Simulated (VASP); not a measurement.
# LaS (Pm-3m) in VASP: further runs

The runs below take LaS through single point, relaxation of cell and atoms, with r2SCAN+rVV10.

Everything below comes from runs of VASP 6.6.1. Logs are shortened: lines on timing, memory, paths and dates and some standing lists are left out, and cuts for length are marked.

### 1 The cell of the first run

Symmetry: Pm-3m, No. 221, cubic system. Conventional cell: a = 3.312 Å, b = 3.312 Å, c = 3.312 Å, α = 90.00°, β = 90.00°, γ = 90.00°. La (site symmetry m-3m) has 8 S at 2.87 Å and 6 La at 3.31 Å within 3.8 Å. S (site symmetry m-3m) has 8 La at 2.87 Å and 6 S at 3.31 Å within 3.8 Å.

### 2 Single point, r2SCAN+rVV10

POSCAR reads:

```
LaS
1.0
    3.3122630444      0.0000000000      0.0000000000
    0.0000000000      3.3122630444      0.0000000000
    0.0000000000      0.0000000000      3.3122630444
La S
1 1
Direct
    0.0000000000      0.0000000000      0.0000000000
    0.5000000000      0.5000000000      0.5000000000
```

INCAR.step1 reads:

```
ALGO     = Normal         # electronic algorithm
EDIFF    = 1E-4           # SCF threshold, eV
ENCUT    = 520            # plane-wave cutoff, eV
GGA      = PE             # functional
ISMEAR   = 0              # smearing method
LASPH    = T              # aspherical terms in the spheres
LCHARG   = F              # write CHGCAR
LREAL    = F              # projectors in reciprocal space
LWAVE    = T              # write WAVECAR
NBANDS   = 16             # bands
NELM     = 100            # most SCF steps
PREC     = Accurate       # precision mode
SIGMA    = 0.1            # smearing width, eV
```

INCAR.step2 reads:

```
ALGO     = Normal         # electronic algorithm
BPARAM   = 11.95        
CPARAM   = 0.0093       
EDIFF    = 1E-6           # SCF threshold, eV
ENCUT    = 520            # plane-wave cutoff, eV
ISIF     = 2              # what is computed and relaxed
ISMEAR   = 0              # smearing method
ISTART   = 1            
IVDW_NL  = 2            
LASPH    = T              # aspherical terms in the spheres
LCHARG   = F              # write CHGCAR
LMIXTAU  = T            
LREAL    = F              # projectors in reciprocal space
LUSE_VDW = T            
LWAVE    = F              # write WAVECAR
METAGGA  = R2SCAN         # meta-GGA
NBANDS   = 16             # bands
NELM     = 100            # most SCF steps
PREC     = Accurate       # precision mode
SIGMA    = 0.1            # smearing width, eV
```

KPOINTS reads:

```
k-points
0
Gamma
  12 12 12
```

Potentials or basis: VASP PAW PBE potentials, release 64 (La, S).

Launch:

```console
$ cat potpaw_PBE.64/La/POTCAR potpaw_PBE.64/S/POTCAR > POTCAR
$ cp INCAR.step1 INCAR
$ mpirun -np 1 vasp_std > vasp.out
$ cp INCAR.step2 INCAR
$ mpirun -np 1 vasp_std > vasp.out
```

OUTCAR:

```text
BPARAM = 11.95
   EDIFF = 1E-6
   ENCUT = 520
   ISIF = 2
   ISMEAR = 0
   ISTART = 1
   IVDW_NL = 2
   LASPH = T
   LREAL = F
   METAGGA = R2SCAN
   NELM = 100
   PREC = Accurate

 ion  position               nearest neighbor table
   1  0.000  0.000  0.000-   2 2.87   2 2.87   2 2.87   2 2.87   2 2.87   2 2.87   2 2.87   2 2.87

   2  0.500  0.500  0.500-   1 2.87   1 2.87   1 2.87   1 2.87   1 2.87   1 2.87   1 2.87   1 2.87

  LATTYP: Found a simple cubic cell.
 ALAT       =     3.3122630444

  Lattice vectors:

 A1 = (   3.3122630444,   0.0000000000,   0.0000000000)
 A2 = (   0.0000000000,   3.3122630444,   0.0000000000)
 A3 = (   0.0000000000,   0.0000000000,   3.3122630444)

Analysis of symmetry for initial positions (statically):
=====================================================================
 Subroutine PRICEL returns:
 Original cell was already a primitive cell.

 Routine SETGRP: Setting up the symmetry group for a
 simple cubic supercell.

 Subroutine GETGRP returns: Found 48 space group operations
 (whereof 48 operations were pure point group operations)
 out of a pool of 48 trial point group operations.

The static configuration has the point symmetry O_h .

Analysis of symmetry for dynamics (positions and initial velocities):
=====================================================================
 Subroutine PRICEL returns:
 Original cell was already a primitive cell.

 Routine SETGRP: Setting up the symmetry group for a
 simple cubic supercell.

 Subroutine GETGRP returns: Found 48 space group operations
 (whereof 48 operations were pure point group operations)
 out of a pool of 48 trial point group operations.

The dynamic configuration has the point symmetry O_h .

 Subroutine INISYM returns: Found 48 space group operations
 (whereof 48 operations are pure point group operations),
 and found     1 'primitive' translations

----------------------------------------------------------------------------------------

                                     Primitive cell

  volume of cell :      36.3391

  direct lattice vectors                    reciprocal lattice vectors
     3.312263044  0.000000000  0.000000000     0.301908389  0.000000000  0.000000000
     0.000000000  3.312263044  0.000000000     0.000000000  0.301908389  0.000000000
     0.000000000  0.000000000  3.312263044     0.000000000  0.000000000  0.301908389

  length of vectors
     3.312263044  3.312263044  3.312263044     0.301908389  0.301908389  0.301908389

  position of ions in fractional coordinates (direct lattice)
     0.000000000  0.000000000  0.000000000
     0.500000000  0.500000000  0.500000000

  ion indices of the primitive-cell ions
   primitive index   ion index
                 1           1
                 2           2

----------------------------------------------------------------------------------------

 KPOINTS: k-points

Automatic generation of k-mesh.
 Grid dimensions read from file:
 generate k-points for:   12   12   12

 Generating k-lattice:

  Cartesian coordinates                     Fractional coordinates (reciprocal lattice)
     0.025159032  0.000000000  0.000000000     0.083333333  0.000000000  0.000000000
     0.000000000  0.025159032  0.000000000     0.000000000  0.083333333  0.000000000
     0.000000000  0.000000000  0.025159032     0.000000000  0.000000000  0.083333333

  Length of vectors
     0.025159032  0.025159032  0.025159032

  Shift w.r.t. Gamma in fractional coordinates (k-lattice)
     0.000000000  0.000000000  0.000000000

 Subroutine IBZKPT returns following result:
 ===========================================

 Found     84 irreducible k-points:

 Following reciprocal coordinates:
            Coordinates               Weight
  0.000000  0.000000  0.000000      1.000000
  0.083333  0.000000  0.000000      6.000000
  0.166667  0.000000  0.000000      6.000000
  0.250000  0.000000  0.000000      6.000000
  0.333333  0.000000  0.000000      6.000000
  0.416667  0.000000  0.000000      6.000000
[... 16 lines left out ...]
  0.333333  0.333333  0.000000     12.000000
  0.416667  0.333333  0.000000     24.000000
 [... further k-points ...]
   k-points           NKPTS =     84   k-points in BZ     NKDIM =     84   number of bands    NBANDS=     16
   number of dos      NEDOS =    301   number of ions     NIONS =      2
   total plane-waves  NPLWV =  21952
   dimension x,y,z NGX =    28 NGY =   28 NGZ =   28
   dimension x,y,z NGXF=    56 NGYF=   56 NGZF=   56
   ions per type =               1   1
   NGX,Y,Z   is equivalent  to a cutoff of  14.05, 14.05, 14.05 a.u.
   NGXF,Y,Z  is equivalent  to a cutoff of  28.11, 28.11, 28.11 a.u.
 SYSTEM =  unknown system
   PREC   = accura    normal or accurate (medium, high low for compatibility)
   ISTART =      1    job   : 0-new  1-cont  2-samecut
   ICHARG =      0    charge: 1-file 2-atom 10-const
   ISPIN  =      1    spin polarized calculation?
   LNONCOLLINEAR =      F non collinear calculations
   LSORBIT =      F    spin-orbit coupling
   LASPH  =      T    aspherical Exc in radial PAW
   ENCUT  =  520.0 eV  38.22 Ry    6.18 a.u.   6.16  6.16  6.16*2*pi/ulx,y,z
   NELM   =    100;   NELMIN=  2; NELMDL=  0     # of ELM steps
   EDIFF  = 0.1E-05   stopping-criterion for ELM
   LREAL  =      F    real-space projection
   EDIFFG = 0.1E-04   stopping-criterion for IOM
   NSW    =      0    number of steps for IOM
   IBRION =     -1    ionic relax: 0-MD 1-quasi-New 2-CG
   NFREE  =      0    steps in history (QN), initial steepest desc. (CG)
   ISIF   =      2    stress and relaxation
   ISYM   =      2    0-nonsym 1-usesym 2-fastsym
   POTIM  = 0.5000    time-step for ionic-motion
   TEBEG  =    0.0;   TEEND  =   0.0 temperature during run
   PSTRESS=    0.0 pullay stress
   NELECT =      17.0000    total number of electrons
   NUPDOWN=      -1.0000    fix difference up-down
   EMIN   =  10.00;   EMAX   =-10.00  energy-range for DOS
   EFERMI =   0.00;   METHOD = LEGACY
   ISMEAR =     0;   SIGMA  =   0.10  broadening in eV -4-tet -1-fermi 0-gaus
   EFERMI_NEDOS =   21; number of points for ismear=-14 and -15
   IALGO  =     38    algorithm
   IMIX   =      4    mixing-type and parameters
     AMIX     =   0.40;   BMIX     =  1.00
     AMIX_MAG =   1.60;   BMIX_MAG =  1.00
  volume/ion in A,a.u.               =      18.17       122.61
  Fermi-wavevector in a.u.,A,eV,Ry     =   1.270866  2.401588 21.974764  1.615100
  Thomas-Fermi vector in A             =   2.403830
   LORBIT       =      0    0 simple, 1 ext, 2 COOP (PROOUT), +10 PAW based schemes
   METAGGA = R2SCAN    functional components
   LHFCALC =     F    Hartree Fock is set to
   AEXX    =    0.0000 exact exchange contribution
   IVDW_NL    =     2    kernel type
   BPARAM     =11.9500
   IVDW    =     0    specifies the selected vdW correction
   LEPSILON=     F    determine dielectric tensor
   LRPA    =     F    only Hartree local field effects (RPA)
 non-spin polarized calculation
 Gauss-broadening in eV      SIGMA  =   0.10
  energy-cutoff  :      520.00
  volume of cell :       36.34
 maximum number of plane-waves:      1000
 NGX is ok and might be reduce to    28
   NGX = 13   NGY = 13   NGZ = 13

 number of electron      16.9999997 magnetization

 Free energy of the ion-electron system (eV)
  ---------------------------------------------------
  ext. energy  EPLUGINS =         0.00000000
  ---------------------------------------------------
  free energy    TOTEN  =       -41.03137821 eV

  energy without entropy =      -41.02651767  energy(sigma->0) =      -41.02894794

 E-fermi :  13.1138     XC(G=0): -12.4088

 val. band max:       13.1041558797   @ k =   0.4167   0.3333   0.0000
 cond. band min:      13.1897647110   @ k =   0.4167   0.2500   0.0000
 fundamental gap:      0.0856088313
 Fermi energy:        13.1137922982

 k-point     1 :       0.0000    0.0000    0.0000
  band No.  band energies     occupation
      1     -21.1820      2.00000
      2      -3.6404      2.00000
      3      -3.6404      2.00000
      4      -3.6404      2.00000
      5      -2.4640      2.00000
      6      10.3922      2.00000
[... 8 lines left out ...]
     15      16.6262      0.00000
     16      16.6262      0.00000

 k-point     2 :       0.0833    0.0000    0.0000
  band No.  band energies     occupation
      1     -21.1613      2.00000
      2      -4.1170      2.00000
      3      -3.6179      2.00000
      4      -3.6179      2.00000
      5      -2.0489      2.00000
      6       9.7614      2.00000
[... 8 lines left out ...]
     15      16.5416      0.00000
     16      16.5416      0.00000

 k-point     3 :       0.1667    0.0000    0.0000
  band No.  band energies     occupation
      1     -21.1039      2.00000
      2      -4.9184      2.00000
      3      -3.5556      2.00000
      4      -3.5556      2.00000
      5      -1.3947      2.00000
      6       8.8592      2.00000
[... 8 lines left out ...]
     15      16.4108      0.00000
     16      16.4108      0.00000

 k-point     4 :       0.2500    0.0000    0.0000
  band No.  band energies     occupation
      1     -21.0236      2.00000
      2      -5.6943      2.00000
      3      -3.4681      2.00000
      4      -3.4681      2.00000
      5      -0.7686      2.00000
      6       7.8551      2.00000
[... 8 lines left out ...]
     15      16.3399      0.00000
     16      16.3399      0.00000
[... 324 lines left out ...]
 k-point    22 :       0.5000    0.2500    0.0000
  band No.  band energies     occupation
      1     -20.7150      2.00000
      2      -6.3530      2.00000
      3      -4.5563      2.00000
      4      -3.1572      2.00000
      5      -0.6904      2.00000
      6       7.3161      2.00000
[... 8 lines left out ...]
     15      16.1665      0.00000
     16      16.3540      0.00000

 k-point    23 :       0.3333    0.3333    0.0000
  band No.  band energies     occupation
      1     -20.7198      2.00000
      2      -5.7703      2.00000
      3      -5.1713      2.00000
      4      -3.1657      2.00000
      5      -0.8421      2.00000
      6       7.4529      2.00000
[... 8 lines left out ...]
     15      15.8596      0.00000
     16      16.4684      0.00000

 k-point    24 :       0.4167    0.3333    0.0000
  band No.  band energies     occupation
      1     -20.6632      2.00000
      2      -5.9166      2.00000
      3      -5.1606      2.00000
      4      -3.1116      2.00000
      5      -1.1523      2.00000
      6       7.7386      2.00000
[... 8 lines left out ...]
     15      15.9948      0.00000
     16      16.3931      0.00000

 [... further k-points ...]

------------------------ aborting loop because EDIFF is reached ----------------------------------------

  FORCE on cell =-STRESS in cart. coord.  units (eV):
  Direction    XX          YY          ZZ          XY          YZ          ZX
  --------------------------------------------------------------------------------------
  -------------------------------------------------------------------------------------
  Total        6.8011082      6.8011082      6.8011082     -0.0000000     -0.0000000     -0.0000000
  in kB      299.8581164    299.8581164    299.8581164     -0.0000000     -0.0000000     -0.0000000
  external PRESSURE =     299.8581164 kB  Pullay stress =       0.0000000 kB

 VOLUME and BASIS-vectors are now :
 -----------------------------------------------------------------------------
  energy-cutoff  :      520.00
  volume of cell :       36.34
      direct lattice vectors                 reciprocal lattice vectors
     3.312263044  0.000000000  0.000000000     0.301908389  0.000000000  0.000000000
     0.000000000  3.312263044  0.000000000     0.000000000  0.301908389  0.000000000
     0.000000000  0.000000000  3.312263044     0.000000000  0.000000000  0.301908389

 POSITION                                       TOTAL-FORCE (eV/Angst)
 -----------------------------------------------------------------------------------
      0.00000      0.00000      0.00000         0.000000      0.000000      0.000000
      1.65613      1.65613      1.65613         0.000000      0.000000      0.000000
 -----------------------------------------------------------------------------------
    total drift:                                0.000000     -0.000000     -0.000000

  FREE ENERGIE OF THE ION-ELECTRON SYSTEM (eV)
  ---------------------------------------------------
  free  energy   TOTEN  =       -41.0313782131 eV

  energy  without entropy=      -41.0265176684  energy(sigma->0) =      -41.02894794
```

Wall time 3 min (1 thread of Intel Xeon Platinum 8488C (Sapphire Rapids), shared host); peak memory 0.31 GiB.

Results:

```yaml
Free_energy: -41.0314 eV
Pressure: 30.0 GPa
Band_gap_on_the_k_mesh: zero (an odd number of electrons rules out a gap without spin polarisation)
```

Caveat: the cell stands under pressure; the PAW data sets were made with another functional, which shifts forces and pressure a little; spin-orbit coupling is left out, which moves the levels of the heavy elements.

### 3 Relaxation of cell and atoms, r2SCAN+rVV10, target pressure 30 GPa, at which the enthalpy is minimised

POSCAR is that of step 2.

INCAR.step1 reads:

```
PREC = Accurate
ENCUT = 600
ISMEAR = 0
SIGMA = 0.1
LREAL = F
LASPH = T
NELM = 100
GGA = PE
ALGO = Normal
EDIFF = 1E-4
LWAVE = T
LCHARG = F
```

INCAR.step2 reads:

```
PREC = Accurate
ENCUT = 600
EDIFF = 1E-6
ISMEAR = 0
SIGMA = 0.1
LREAL = F
LASPH = T
NELM = 100
ALGO = Normal
ISIF = 3
LWAVE = F
LCHARG = F
METAGGA = R2SCAN
LMIXTAU = T
LUSE_VDW = T
IVDW_NL = 2
BPARAM = 11.95
CPARAM = 0.0093
IBRION = 2
NSW = 100
EDIFFG = -0.002
PSTRESS = 300.0
ISTART = 1
```

KPOINTS reads:

```
regular mesh
0
Gamma
  12 12 12
```

Potentials or basis: VASP PAW PBE potentials, release 64 (La, S).

Launch:

```console
$ cat potpaw_PBE.64/La/POTCAR potpaw_PBE.64/S/POTCAR > POTCAR
$ cp INCAR.step1 INCAR
$ mpirun -np 1 vasp_std > vasp.out
$ cp INCAR.step2 INCAR
$ mpirun -np 1 vasp_std > vasp.out
```

Wall time 15 min (1 thread of Intel Xeon Platinum 8488C (Sapphire Rapids), shared host); peak memory 0.33 GiB.

The run converged. Its results:

* Free energy: -41.0331 eV
* Energy change on relaxing (the run minimises the enthalpy): -0.3 meV/atom
* Ionic steps: 16
* Pressure after relaxing: 30.0 GPa
* Band gap on the k mesh: zero (an odd number of electrons rules out a gap without spin polarisation)

Step by step:
```csv
step,energy change (eV),largest force (eV/Å),pressure (GPa),volume (Å³)
1,0.0000,0.0000,29.98,36.34
2,0.0025,0.0000,30.05,36.33
3,0.0007,0.0000,29.74,36.34
4,0.0021,0.0000,30.08,36.33
5,0.0014,0.0000,30.09,36.33
6,0.0010,0.0000,30.05,36.33
7,0.0009,0.0000,30.05,36.33
8,0.0008,0.0000,30.04,36.33
9,0.0007,0.0000,30.04,36.33
10,0.0007,0.0000,30.04,36.33
11,-0.0004,0.0000,30.06,36.34
12,-0.0039,0.0000,29.91,36.36
13,-0.0018,0.0000,29.97,36.35
14,-0.0013,0.0000,29.96,36.35
15,-0.0009,0.0000,29.98,36.34
16,-0.0007,0.0000,30.00,36.34
```

Final structure:
```cif
data_structure
_symmetry_space_group_name_H-M 'P 1'
_symmetry_Int_Tables_number 1
_cell_length_a 3.3124
_cell_length_b 3.3124
_cell_length_c 3.3124
_cell_angle_alpha 90.000
_cell_angle_beta 90.000
_cell_angle_gamma 90.000
_cell_volume 36.34
loop_
_atom_site_label
_atom_site_type_symbol
_atom_site_fract_x
_atom_site_fract_y
_atom_site_fract_z
_atom_site_occupancy
La1 La 0.00000 0.00000 0.00000 1
S1 S 0.50000 0.50000 0.50000 1
```

Levels at points of the mesh, in eV from the Fermi level:
| k point | band 5 | band 6 | band 7 | band 8 | band 9 | band 10 | band 11 | band 12 |
| --- | --- | --- | --- | --- | --- | --- | --- | --- |
| (0.00, 0.00, 0.00) | -15.58 | -2.72 | -2.72 | -2.72 | -2.57 | -2.57 | 2.45 | 2.45 |
| (0.50, 0.00, 0.00) | -12.76 | -7.11 | -4.21 | -4.21 | -0.90 | 0.88 | 2.25 | 2.42 |
| (0.50, 0.50, 0.00) | -15.08 | -4.49 | -4.49 | -3.08 | -0.66 | 1.64 | 1.64 | 1.86 |
| (0.50, 0.50, 0.50) | -13.97 | -7.75 | -7.75 | -7.75 | 2.61 | 2.61 | 2.61 | 3.10 |

Caveat: the cell is relaxed towards a set pressure, so the run minimises the enthalpy, not the energy; the PAW data sets were made with another functional, which shifts forces and pressure a little; spin-orbit coupling is left out, which moves the levels of the heavy elements.

### 4 Single point, r2SCAN+rVV10

POSCAR is that of step 3.

INCAR.step1 reads:

```
SYSTEM = LaS
PREC     = Accurate       ! precision mode
ENCUT    = 520            ! plane-wave cutoff, eV
ISMEAR   = 0              ! smearing method
SIGMA    = 0.1            ! smearing width, eV
LREAL    = .FALSE.        ! projectors in reciprocal space
LASPH    = .TRUE.         ! aspherical terms in the spheres
NELM     = 100            ! most SCF steps
NBANDS   = 16             ! bands
GGA      = PE             ! functional
ALGO     = Normal         ! electronic algorithm
EDIFF    = 1E-4           ! SCF threshold, eV
LWAVE    = .TRUE.         ! write WAVECAR
LCHARG   = .FALSE.        ! write CHGCAR
```

INCAR.step2 reads:

```
SYSTEM = LaS
PREC     = Accurate       ! precision mode
ENCUT    = 520            ! plane-wave cutoff, eV
EDIFF    = 1E-6           ! SCF threshold, eV
ISMEAR   = 0              ! smearing method
SIGMA    = 0.1            ! smearing width, eV
LREAL    = .FALSE.        ! projectors in reciprocal space
LASPH    = .TRUE.         ! aspherical terms in the spheres
NELM     = 100            ! most SCF steps
ALGO     = Normal         ! electronic algorithm
ISIF     = 2              ! what is computed and relaxed
LWAVE    = .FALSE.        ! write WAVECAR
LCHARG   = .TRUE.         ! write CHGCAR
METAGGA  = R2SCAN         ! meta-GGA
LMIXTAU  = .TRUE.       
LUSE_VDW = .TRUE.       
IVDW_NL  = 2            
BPARAM   = 11.95        
CPARAM   = 0.0093       
LELF     = .TRUE.         ! ELF
LVHAR    = .TRUE.       
NBANDS   = 16             ! bands
ISTART   = 1
```

KPOINTS reads:

```
regular mesh
0
G
  12 12 12
  0 0 0
```

Launch:

```console
$ cat potpaw_PBE.64/La/POTCAR potpaw_PBE.64/S/POTCAR > POTCAR
$ cp INCAR.step1 INCAR
$ mpirun -np 1 vasp_std > vasp.out
$ cp INCAR.step2 INCAR
$ mpirun -np 1 vasp_std > vasp.out
```

It took 3 min on 1 thread of Intel Xeon Platinum 8488C (Sapphire Rapids), shared host; peak memory 0.31 GiB.

It converged, with:

```
Free energy            : -41.0314 eV
Pressure               : 30.0 GPa
Band gap on the k mesh : zero (an odd number of electrons rules out a gap without spin polarisation)
```

Levels at points of the mesh, in eV from the Fermi level:
| k point | band 5 | band 6 | band 7 | band 8 | band 9 | band 10 | band 11 | band 12 |
| --- | --- | --- | --- | --- | --- | --- | --- | --- |
| (0.00, 0.00, 0.00) | -15.58 | -2.72 | -2.72 | -2.72 | -2.57 | -2.57 | 2.45 | 2.45 |
| (0.50, 0.00, 0.00) | -12.76 | -7.11 | -4.21 | -4.21 | -0.90 | 0.88 | 2.25 | 2.42 |
| (0.50, 0.50, 0.00) | -15.08 | -4.49 | -4.49 | -3.08 | -0.66 | 1.64 | 1.64 | 1.86 |
| (0.50, 0.50, 0.50) | -13.97 | -7.75 | -7.75 | -7.75 | 2.61 | 2.61 | 2.61 | 3.10 |

Caveat: the cell stands under pressure; the PAW data sets were made with another functional, which shifts forces and pressure a little; spin-orbit coupling is left out, which moves the levels of the heavy elements.
